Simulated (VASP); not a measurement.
Here is the system:

```
PbO2
1.0
    4.99368     0.00000     0.00000
    0.00000     4.99368     0.00000
    0.00000     0.00000     3.41684
Pb O
2 4
Direct
  0.00000   0.00000   0.00000
  0.50000   0.50000   0.50000
  0.30741   0.30741   0.00000
  0.80741   0.19259   0.50000
  0.19259   0.80741   0.50000
  0.69259   0.69259   0.00000
```

These are PBEsol GGA, VASP's PBE PAW potentials (set 64) (plane waves; VASP 6.6.1) values and carry that method's errors. Run with 600 eV cut-off, 10×10×14 Γ-centred mesh, Gaussian smearing of 0.050 eV, potentials Pb_d O.

Unless said otherwise, spin-orbit coupling is left out, though it shifts the bands of the heavy elements here.

Each row applies one change to this cell, which was relaxed at other settings and keeps the small stress of the first row; at a fixed cut-off the stress holds a Pulay part, so it need not integrate to ΔE exactly. In the strained rows the ions were relaxed until the forces fell below 0.005 eV/Å, so the largest force there is only what the relaxation left and follows no trend with strain. Stress is in GPa, positive when the cell is compressed; gaps are those on the k-mesh, and 0.00 means metallic. The gaps of 0.01 to 0.04 eV here are smaller than the smearing and are spacings between levels on the mesh, not real gaps: the cell is essentially metallic in every row.

```json
[
 {"change": "none", "ΔE (meV/atom)": "0.0", "σxx": "0.13", "σyy": "0.13", "σzz": "0.04", "largest shear component, with its sign (GPa)": "0.00", "largest force (eV/Å)": "0.014", "gap (eV)": "0.02"},
 {"change": "biaxial strain of +0.5 % in the xy plane with the ions relaxed", "ΔE (meV/atom)": "0.2", "σxx": "-1.10", "σyy": "-1.10", "σzz": "-1.09", "largest shear component, with its sign (GPa)": "0.00", "largest force (eV/Å)": "0.000", "gap (eV)": "0.02"},
 {"change": "biaxial strain of -0.5 % in the xy plane with the ions relaxed", "ΔE (meV/atom)": "0.9", "σxx": "1.46", "σyy": "1.46", "σzz": "1.29", "largest shear component, with its sign (GPa)": "0.00", "largest force (eV/Å)": "0.000", "gap (eV)": "0.02"},
 {"change": "biaxial strain of +1.0 % in the xy plane with the ions relaxed", "ΔE (meV/atom)": "1.4", "σxx": "-2.25", "σyy": "-2.25", "σzz": "-2.17", "largest shear component, with its sign (GPa)": "0.00", "largest force (eV/Å)": "0.000", "gap (eV)": "0.02"},
 {"change": "biaxial strain of -1.0 % in the xy plane with the ions relaxed", "ΔE (meV/atom)": "3.1", "σxx": "2.86", "σyy": "2.86", "σzz": "2.59", "largest shear component, with its sign (GPa)": "0.00", "largest force (eV/Å)": "0.003", "gap (eV)": "0.02"},
 {"change": "biaxial strain of +1.5 % in the xy plane with the ions relaxed", "ΔE (meV/atom)": "3.7", "σxx": "-3.33", "σyy": "-3.33", "σzz": "-3.17", "largest shear component, with its sign (GPa)": "0.00", "largest force (eV/Å)": "0.000", "gap (eV)": "0.00"},
 {"change": "biaxial strain of -1.5 % in the xy plane with the ions relaxed", "ΔE (meV/atom)": "6.5", "σxx": "4.34", "σyy": "4.34", "σzz": "3.96", "largest shear component, with its sign (GPa)": "0.00", "largest force (eV/Å)": "0.004", "gap (eV)": "0.00"},
 {"change": "biaxial strain of +2.0 % in the xy plane with the ions relaxed", "ΔE (meV/atom)": "6.9", "σxx": "-4.33", "σyy": "-4.33", "σzz": "-4.11", "largest shear component, with its sign (GPa)": "0.00", "largest force (eV/Å)": "0.000", "gap (eV)": "0.00"},
 {"change": "biaxial strain of -2.0 % in the xy plane with the ions relaxed", "ΔE (meV/atom)": "11.2", "σxx": "5.89", "σyy": "5.89", "σzz": "5.39", "largest shear component, with its sign (GPa)": "0.00", "largest force (eV/Å)": "0.004", "gap (eV)": "0.01"},
 {"change": "biaxial strain of +2.5 % in the xy plane with the ions relaxed", "ΔE (meV/atom)": "11.0", "σxx": "-5.26", "σyy": "-5.26", "σzz": "-4.99", "largest shear component, with its sign (GPa)": "0.00", "largest force (eV/Å)": "0.001", "gap (eV)": "0.02"},
 {"change": "biaxial strain of -2.5 % in the xy plane with the ions relaxed", "ΔE (meV/atom)": "?", "σxx": "?", "σyy": "?", "σzz": "?", "largest shear component, with its sign (GPa)": "?", "largest force (eV/Å)": "?", "gap (eV)": "0.04"},
 {"change": "biaxial strain of +3.0 % in the xy plane with the ions relaxed", "ΔE (meV/atom)": "?", "σxx": "?", "σyy": "?", "σzz": "?", "largest shear component, with its sign (GPa)": "?", "largest force (eV/Å)": "?", "gap (eV)": "0.03"},
 {"change": "biaxial strain of -3.0 % in the xy plane with the ions relaxed", "ΔE (meV/atom)": "24.8", "σxx": "9.26", "σyy": "9.26", "σzz": "8.52", "largest shear component, with its sign (GPa)": "0.00", "largest force (eV/Å)": "0.002", "gap (eV)": "0.04"}
]
```

### Question
Some entries are withheld; supply them.

### Answer

- biaxial strain of -2.5 % in the xy plane with the ions relaxed, ΔE (meV/atom): 17.3
- biaxial strain of -2.5 % in the xy plane with the ions relaxed, σxx: 7.52
- biaxial strain of -2.5 % in the xy plane with the ions relaxed, σyy: 7.52
- biaxial strain of -2.5 % in the xy plane with the ions relaxed, σzz: 6.90
- biaxial strain of -2.5 % in the xy plane with the ions relaxed, largest shear component, with its sign (GPa): 0.00
- biaxial strain of -2.5 % in the xy plane with the ions relaxed, largest force (eV/Å): 0.003
- biaxial strain of +3.0 % in the xy plane with the ions relaxed, ΔE (meV/atom): 15.9
- biaxial strain of +3.0 % in the xy plane with the ions relaxed, σxx: -6.12
- biaxial strain of +3.0 % in the xy plane with the ions relaxed, σyy: -6.12
- biaxial strain of +3.0 % in the xy plane with the ions relaxed, σzz: -5.81
- biaxial strain of +3.0 % in the xy plane with the ions relaxed, largest shear component, with its sign (GPa): 0.00
- biaxial strain of +3.0 % in the xy plane with the ions relaxed, largest force (eV/Å): 0.002

Failed runs are left out, and for metals the shear rows, which the mesh's noise covers.

The compound is PbO2 in the rutile structure.
